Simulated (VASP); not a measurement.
Set up this calculation in VASP 6.6.1, as the native input.

| Property | Result |
| --- | --- |
| Task | single point |
| Functional | PBE |
| Dispersion | D3(BJ) |
| Potentials or basis | VASP PAW PBE potentials, release 64 (Pd, S, Se, F) |
| Cutoff | 520 eV |
| k mesh | 9 × 9 × 1 |
| Occupations | gaussian, width 0.05 eV |
| Spin | collinear spin, typed start |
| Starting moments | [0.0, 0.0, 0.0, 1.0] μB |
| Dipole correction | yes |
| Further INCAR settings | ALGO = Normal; EDIFF = 1e-06; NBANDS = 26 |

The structure of PdSeSF lies in POSCAR:

```
PdSeSF
1.0
    3.5949992077      0.0000000000      0.0000000000
   -1.7974996039      3.1133606405      0.0000000000
    0.0000000000      0.0000000000     18.0965890887
Pd S Se F
1 1 1 1
Direct
    0.0000000000      0.0000000000      0.2966523131
    0.3333333333      0.6666666667      0.3645211292
    0.6666666667      0.3333333333      0.2210361290
    0.3333333333      0.8333333333      0.4519101253
```

The cell was built by a generator and needn't be a form met in nature.

The cell isn't the ideal one: F over (0/6, 1/6) of the surface cell, its height relaxed.

The input as run:

INCAR

```
SYSTEM = PdSeSF
ALGO     = Normal         ! electronic algorithm
DIPOL    = 0.5 0.5 0.334
EDIFF    = 1E-6           ! SCF threshold, eV
ENCUT    = 520            ! plane-wave cutoff, eV
GGA      = PE             ! functional
IDIPOL   = 3            
ISIF     = 2              ! what is computed and relaxed
ISMEAR   = 0              ! smearing method
ISPIN    = 2              ! spin polarisation
IVDW     = 12             ! dispersion correction
LASPH    = .True.         ! aspherical terms in the spheres
LCHARG   = .False.        ! write CHGCAR
LDIPOL   = .True.       
LMAXMIX  = 4              ! l up to which the mixer works
LORBIT   = 11             ! projections on sites
LREAL    = .False.        ! projectors in reciprocal space
LWAVE    = .False.        ! write WAVECAR
MAGMOM   = 0 0 0 1        ! initial moments
NBANDS   = 26             ! bands
NELM     = 150            ! most SCF steps
PREC     = Accurate       ! precision mode
SIGMA    = 0.05           ! smearing width, eV
```

KPOINTS

```
k-points
0
Gamma
  9 9 1
  0 0 0
```

Potentials or basis: VASP PAW PBE potentials, release 64 (Pd, S, Se, F).

The run is started by

```sh
$ cat potpaw_PBE.64/Pd/POTCAR potpaw_PBE.64/S/POTCAR potpaw_PBE.64/Se/POTCAR potpaw_PBE.64/F/POTCAR > POTCAR
$ mpirun -np 1 vasp_std > vasp.out
```

It gave:

```
Largest force                                         : 0.633 eV/Å
Band gap on the k mesh                                : none (metal or under the smearing width)
Net moment                                            : 0.00 μB per cell
Valence electrons inside the program's atomic spheres : Pd 9.64; S 3.53; Se 3.77; F 6.03
Dispersion energy per atom                            : -0.229 eV
```

It took 4.4 min on 1 thread of Intel(R) Xeon(R) 6975P-C (Granite Rapids), on a shared host, peak memory 0.66 GiB.
